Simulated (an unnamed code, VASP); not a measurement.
CrAgF2: VASP beside the unnamed code

INCAR

```
SYSTEM = CrAgF2
ALGO = Normal ; EDIFF = 1E-6
ENCUT = 520 ; GGA = PS
ISIF = 2 ; ISMEAR = -1
LASPH = .True. ; LCHARG = .True.
LDAU = .True. ; LDAUJ = 0.96 0 0
LDAUL = 2 -1 -1 ; LDAUPRINT = 1
LDAUTYPE = 1 ; LDAUU = 4.05 0 0
LELF = .True. ; LMAXMIX = 4
LREAL = .False. ; LVHAR = .True.
LWAVE = .False. ; NBANDS = 26
NELM = 150 ; PREC = Accurate
SIGMA = 0.1
```

The input KPOINTS:

```
k-points
0
Gamma
  10 10 10
  0 0 0
```

POSCAR

```
CrAgF2
1.0
    3.1335330000      0.0000000000      0.0000000000
   -1.5667660000      2.7137240000      0.0000000000
    0.0000000000     -1.8091460000      6.4770180000
Cr F Ag
1 2 1
Direct
    0.5000000000      0.0000000000      0.5000000000
    0.1119000000      0.2238000000      0.3357000000
    0.8881000000      0.7762000000      0.6643000000
    0.0000000000      0.0000000000      0.0000000000
```

Input for the unnamed code:

```yaml
crystal:
  lattice:
    - [3.133533, 0.0, 0.0]
    - [-1.566766, 2.713724, 0.0]
    - [0.0, -1.809146, 6.477018]
  atoms:
    - { symbol: Cr, position: [0.5, 0.0, 0.5] }
    - { symbol: F, position: [0.1119, 0.2238, 0.3357] }
    - { symbol: F, position: [0.8881, 0.7762, 0.6643] }
    - { symbol: Ag, position: [0.0, 0.0, 0.0] }
  symmetry: { tolerance: 0.0003 }
kpoints:
  mp_grid: { grid: [10, 10, 10], shift: [0, 0, 0] }
  band_path:
    path:
      - [0.0, 0.0, 0.0]
      - [0.0, 0.0, 0.5]
      - [0.64066048, -0.32033024, 0.5]
      - [0.67966976, -0.35933952, 0.17966976]
      - [0.5, 0.0, 0.0]
      - [0.0, 0.0, 0.0]
      - [0.67966976, -0.33983488, 0.0]
      - [0.66016512, -0.33983488, 0.33983488]
      - [0.5, -0.5, 0.5]
      - [0.0, 0.0, 0.0]
    npoints: 6
magnetization:
  spin_polarized: false
scf:
  occupations: { method: fermi_dirac }
  lower_state_search: "off"
  max_iter: 200
hamiltonian:
  pseudopotentials: { kind: paw }
  xc: pbesol
  hubbard:
    projectors: all-electron-ortho-atomic
    sites: [{ species: Cr, l: d, u: 4.05, j: 0.96 }]
basis:
  ecutwfc: 420
  fft_grid_basis: typed
output:
  forces: true
  stress: true
  eigenvalues: true
  bader: true
  populations: true
  elf: true
  write_potential: true
  volumetric_format: npy
  dos:
    e_range: [-12, 8]
    de: 0.05
    projected: { site_lists: { Ag: [Ag], Cr: [Cr], F: [F] } }
checkpoint:
  read: saved_state
```

The cell was built by a generator and needn't be a form met in nature.

Alike in both runs: task single point; functional PBEsol; k mesh 10 × 10 × 10; no spin polarisation; Hubbard terms Cr d U = 4.05 eV, J = 0.96 eV.

|  | VASP | unnamed code |
| --- | --- | --- |
| version | VASP 6.6.1 | unnamed code |
| potentials or method | VASP PAW PBE potentials, release 64 (Cr_pv, F, Ag) | PAW plane waves |
| plane-wave cutoff (eV) | 520 | 420 |
| occupations | fermi-dirac, width 0.1 eV | fermi-dirac |
| valence electrons in the cell | 37 | 47 |

|  | VASP | unnamed code | unnamed code less VASP |
| --- | --- | --- | --- |
| pressure (GPa) | 1.5 | 4.0 | +2.60 |
| largest component of the traceless stress (GPa) | 19.70 | 15.43 | -4.262 |
| rms of the force components (eV/Å) | 0.452 | 0.973 | +0.5209 |

The programs project onto different local orbitals, so the same U acts differently. Atom by atom the forces differ by 0.521 eV/Å (rms over components). The two sets of potentials don't hold the same shells in valence. The unnamed code warned: «filled_band_counts_differ_across_k_points».

Caveats: the PAW data sets were made with another functional, which shifts forces and pressure a little (VASP); an odd number of electrons without spin polarisation forces a metal; a magnetic or distorted state may lie lower; the run has no spin polarisation; U without spin polarisation on a metal has little footing. Spin polarisation is off, so any magnetic state and its effect on volume and gap are missing.
